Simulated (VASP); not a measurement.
Input:

```xyz
4
Lattice="3.8330 0.0000 0.0000 0.0000 3.8330 0.0000 0.0000 0.0000 3.8330" Properties=species:S:1:pos:R:3 pbc="T T T"
Pt     0.0000     0.0000     0.0000
Mn     0.0000     1.9165     1.9165
Mn     1.9165     0.0000     1.9165
Mn     1.9165     1.9165     0.0000
```
Starting moments (μB, in the order of the record's atoms Pt Mn Mn Mn): 0.0 4.0 4.0 4.0.

Level of theory: PBE GGA, VASP's PBE PAW potentials (set 64) (plane waves; VASP). Run with 300 eV cut-off, 7×7×7 Γ-centred mesh, Fermi-Dirac smearing of 0.10 eV, potentials Pt Mn_pv.

At this cut-off the stress carries a Pulay error, which pulls relaxed volumes low. Energy and stress use the plane-wave basis of the starting cell. The moments were started parallel, and other spin orders were not tried in this run.

The ions, cell shape and volume are relaxed. Give the cell that the relaxation ends in.

```xyz
4
Lattice="3.6411 0.0000 0.0000 0.0000 3.6411 0.0000 0.0000 0.0000 3.6411" Properties=species:S:1:pos:R:3 pbc="T T T"
Pt     0.0000     0.0000     0.0000
Mn     0.0000     1.8205     1.8205
Mn     1.8205     0.0000     1.8205
Mn     1.8205     1.8205     0.0000
```
Space group Pm-3m (221), at a tolerance of 0.03 Å. The cell ends with 2.33 μB, on the sites -0.03 0.77 0.77 0.77 μB.

How do energy and volume change from the first to the last step?

The energy (σ→0) changes by -109.1 meV/atom and the volume by -14.3 %, in 7 ionic steps.

| step | E(σ→0) (eV) | max force (eV/Å) | pressure (GPa) | volume (Å³) |
|---|---|---|---|---|
| 1 | -32.8124 | 0.000 | -0.99 | 56.31 |
| 2 | -32.8090 | 0.000 | -0.77 | 55.61 |
| 3 | -32.8255 | 0.000 | -5.02 | 53.54 |
| 4 | -33.2231 | 0.000 | -5.61 | 49.54 |
| 5 | -32.4636 | 0.000 | 47.09 | 42.16 |
| 6 | -33.2466 | 0.000 | -1.49 | 48.59 |
| 7 | -33.2487 | 0.000 | 0.11 | 48.27 |

The structure comes from a measured Mn3Pt entry of the Crystallography Open Database, whose conditions weren't checked. This run relaxes it. Symmetry was kept, so distortions that lower it aren't found. The run is one of a series of settings (EDIFFG = -0.01, IBRION = 2, ISIF = 3, NSW = 50 against the base run), some of them coarse on purpose.
